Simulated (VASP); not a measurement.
Calculation: revPBE GGA, VASP's PBE PAW potentials (set 64) (plane waves; VASP).

The input files of a VASP run:

KPOINTS:
```
Automatic mesh
0
Gamma
4 4 1
0 0 0
```

### POSCAR
```
KNbO3
1
    3.9997670000     0.0000000000     0.0000000000
    0.0000000000     3.9997670000     0.0000000000
    0.0000000000     0.0000000000    18.0438000000
K Nb O
2 2 6
Direct
  0.0000000000   0.0000000000   0.4441750000
  0.0000000000   0.0000000000   0.6674760000
  0.5000000000   0.5000000000   0.3325240000
  0.5000000000   0.5000000000   0.5558250000
  0.0000000000   0.5000000000   0.3325240000
  0.5000000000   0.0000000000   0.3325240000
  0.5000000000   0.5000000000   0.4441750000
  0.0000000000   0.5000000000   0.5558250000
  0.5000000000   0.0000000000   0.5558250000
  0.5000000000   0.5000000000   0.6674760000
```

### INCAR
```
NELM = 100   ! most electronic steps
SYSTEM = KNbO3
ISMEAR = 0   ! Gaussian
ENCUT = 400
LWAVE = .False.
LREAL = .False.
PREC = Accurate
LCHARG = .False.
ALGO = Normal   ! blocked Davidson
SIGMA = 0.1   ! width (eV)
EDIFF = 1E-01
GGA = RE
ISIF = 2   ! forces and stress, cell fixed
LMAXMIX = 4   ! l cut-off of mixed one-centre charges
LASPH = .True.   ! aspherical one-centre terms
```

POTCAR, in this order: K_sv Nb_sv O (PBE.64 set). Program: vasp_std.

Output of the run:

File OSZICAR:
```
       N       E                     dE             d eps       ncg     rms          rms(c)
DAV:   1     0.714022309576E+03    0.71402E+03   -0.37673E+04   688   0.124E+03
DAV:   2    -0.148202551933E+02   -0.72884E+03   -0.71103E+03   768   0.431E+02
DAV:   3    -0.890688747313E+02   -0.74249E+02   -0.73583E+02   880   0.132E+02
DAV:   4    -0.934271268254E+02   -0.43583E+01   -0.43472E+01   904   0.318E+01
DAV:   5    -0.936926626769E+02   -0.26554E+00   -0.26546E+00   992   0.577E+00    0.276E+01
DAV:   6    -0.741141082290E+02    0.19579E+02   -0.10523E+02   792   0.531E+01    0.157E+01
DAV:   7    -0.740088134438E+02    0.10529E+00   -0.30444E+01   864   0.212E+01    0.897E+00
DAV:   8    -0.725645247665E+02    0.14443E+01   -0.24383E+00   808   0.105E+01    0.508E+00
DAV:   9    -0.735964151680E+02   -0.10319E+01   -0.37375E+00   816   0.111E+01    0.136E+01
DAV:  10    -0.721853349398E+02    0.14111E+01   -0.28178E+00   728   0.595E+00    0.271E+00
DAV:  11    -0.723019792307E+02   -0.11664E+00   -0.10774E+00   592   0.386E+00    0.214E+00
DAV:  12    -0.722103671774E+02    0.91612E-01   -0.11967E-01   496   0.195E+00
   1 F= -.72210367E+02 E0= -.72210367E+02  d E =-.341566E-06
```

### OUTCAR
```
------------------------ aborting loop because EDIFF is reached ----------------------------------------
  FORCE on cell =-STRESS in cart. coord.  units (eV):
  Direction    XX          YY          ZZ          XY          YZ          ZX
  --------------------------------------------------------------------------------------
  Total       -0.2482144     -0.2482144     -6.8866388      0.0000000      0.0000000      0.0000000
  in kB       -1.3776541     -1.3776541    -38.2226241      0.0000000      0.0000000      0.0000000
  external PRESSURE =     -13.6593108 kB  Pullay stress =       0.0000000 kB
  volume of cell :      288.67
      direct lattice vectors                 reciprocal lattice vectors
     3.999767000  0.000000000  0.000000000     0.250014563  0.000000000  0.000000000
     0.000000000  3.999767000  0.000000000     0.000000000  0.250014563  0.000000000
     0.000000000  0.000000000 18.043800000     0.000000000  0.000000000  0.055420699
 POSITION                                       TOTAL-FORCE (eV/Angst)
 -----------------------------------------------------------------------------------
      0.00000      0.00000      8.01460        -0.000000      0.000000      0.328591
      0.00000      0.00000     12.04380         0.000000      0.000000      0.495155
      1.99988      1.99988      6.00000        -0.000000     -0.000000      4.808287
      1.99988      1.99988     10.02920        -0.000000     -0.000000      5.336785
      0.00000      1.99988      6.00000        -0.000000      0.000000     -1.363159
      1.99988      0.00000      6.00000        -0.000000      0.000000     -1.363159
      1.99988      1.99988      8.01460        -0.000000      0.000000     -4.023507
      0.00000      1.99988     10.02920        -0.000000      0.000000     -0.691723
      1.99988      0.00000     10.02920        -0.000000      0.000000     -0.691723
      1.99988      1.99988     12.04380        -0.000000      0.000000     -2.835548
 -----------------------------------------------------------------------------------
    total drift:                                0.000000      0.000000      0.623184
  FREE ENERGIE OF THE ION-ELECTRON SYSTEM (eV)
  ---------------------------------------------------
  free  energy   TOTEN  =       -72.2103671774 eV

  energy  without entropy=      -72.2103668358  energy(sigma->0) =      -72.21036701
```
(Selected blocks of OUTCAR.)

At this cut-off the stress carries a Pulay error, which pulls relaxed volumes low. The cell holds a wide vacuum, so values per volume refer to the whole cell.

The cell is a sheet with vacuum, built from a database entry that may be metastable or hypothetical.
